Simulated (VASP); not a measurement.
OSZICAR of a VASP run on CsCl (space group Fm-3m):

File OSZICAR:
```
       N       E                     dE             d eps       ncg     rms          rms(c)
DAV:   1    -0.772467192963E+01   -0.77247E+01   -0.37485E-01   384   0.498E+00    0.111E+00
DAV:   2    -0.772629894133E+01   -0.16270E-02   -0.47280E-03   432   0.506E-01    0.689E-01
DAV:   3    -0.772556879646E+01    0.73014E-03   -0.65701E-04   468   0.195E-01    0.413E-01
DAV:   4    -0.772537891226E+01    0.18988E-03   -0.25118E-04   448   0.112E-01    0.246E-01
DAV:   5    -0.772532874178E+01    0.50170E-04   -0.46721E-05   460   0.535E-02    0.145E-01
DAV:   6    -0.772531264420E+01    0.16098E-04   -0.10171E-05   456   0.304E-02    0.843E-02
DAV:   7    -0.772530899714E+01    0.36471E-05   -0.31783E-06   452   0.187E-02    0.490E-02
DAV:   8    -0.772530876098E+01    0.23616E-06   -0.11382E-06   312   0.118E-02
   1 F= -.77253088E+01 E0= -.77253088E+01  d E =-.211820E-14
       N       E                     dE             ncg
```

### Question
Which electronic solver shows in the log?

### Answer
It is blocked Davidson (ALGO = Normal, or the opening steps of other solvers). The INCAR had ALGO = Normal.

### Question
Can the final energy be trusted as converged?

### Answer
Self-consistency was reached. It stopped with EDIFF = 1E-6, NELM = 60 (HSE06 screened hybrid, plane waves, VASP's PBE PAW potentials (set 64)).

The structure comes from a computed database's CsCl entry (Fm-3m); how it stands against other phases isn't given here. It was relaxed first. The cell's shape comes from a PBE relaxation.
